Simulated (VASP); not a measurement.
VASP ran on this input.

INCAR:
```
! general
SYSTEM =Sr2Sb
PREC   =Accurate
ENCUT  =300   ! plane-wave cut-off (eV)
LREAL  =.False.   ! projection in real space or not
LASPH  =.True.   ! aspherical one-centre terms

! electronic loop
EDIFF  =1E-6
NELM   =100
ALGO   =Normal   ! blocked Davidson
LMAXMIX=4

! smearing
ISMEAR =-1   ! Fermi-Dirac
SIGMA  =0.1   ! width (eV)

! functional
GGA    =PS   ! PBEsol

! ions
ISIF   =2   ! forces and stress, cell fixed

! output
LWAVE  =.False.
LCHARG =.False.
```

POSCAR:
```
Sr2Sb
8.7469660
 -0.2834167870   0.2834167870   1.0000000000
  0.2834167870  -0.2834167870   1.0000000000
  0.2834167870   0.2834167870  -1.0000000000
Sr Sb
4 2
Direct
  0.0000000000   0.5000000000   0.5000000000
  0.5000000000   0.0000000000   0.5000000000
  0.3219100000   0.3219100000   0.0000000000
  0.6780900000   0.6780900000   0.0000000000
  0.1346700000   0.1346700000   0.0000000000
  0.8653300000   0.8653300000   0.0000000000
```

File KPOINTS:
```
Automatic mesh
0
Gamma
  4 4 4
```

POTCAR, in this order: Sr_sv Sb (PBE.64 set). Program: vasp_std.

Problem. Translate this PBEsol calculation to the unnamed code.

Solution. One equivalent input (not run):
Unnamed-code input:
```yaml
crystal:
  lattice:
    - [-2.4790370, 2.4790370, 8.7469660]
    - [2.4790370, -2.4790370, 8.7469660]
    - [2.4790370, 2.4790370, -8.7469660]
  atoms:
    - { symbol: Sr, position: [0.0000000, 0.5000000, 0.5000000] }
    - { symbol: Sr, position: [0.5000000, 0.0000000, 0.5000000] }
    - { symbol: Sr, position: [0.3219100, 0.3219100, 0.0000000] }
    - { symbol: Sr, position: [0.6780900, 0.6780900, 0.0000000] }
    - { symbol: Sb, position: [0.1346700, 0.1346700, 0.0000000] }
    - { symbol: Sb, position: [0.8653300, 0.8653300, 0.0000000] }
kpoints:
  mp_grid: { grid: [4, 4, 4] }
hamiltonian:
  xc: pbesol
  pseudopotentials: { kind: paw }
scf:
  occupations: { method: fermi_dirac, width: 0.1 }
  max_iter: 100
output: { forces: true, stress: true, eigenvalues: true }
```
What does not carry over: each code has its own PAW files, so the cut-off isn't converted (ENCUT is set for VASP's; basis.ecutwfc is left out, and the unnamed code then takes the one that its files recommend); the unnamed code stops its SCF on the density residual and VASP on the energy change (EDIFF).

The structure comes from a computed database's Sr2Sb entry; how it stands against other phases isn't given here. The cell was not relaxed at this level, and its volume differs by -5.9 % from the start's. The k-mesh is coarse (spacing up to 0.45 per Å, 2π included), so the numbers may not be converged in it.
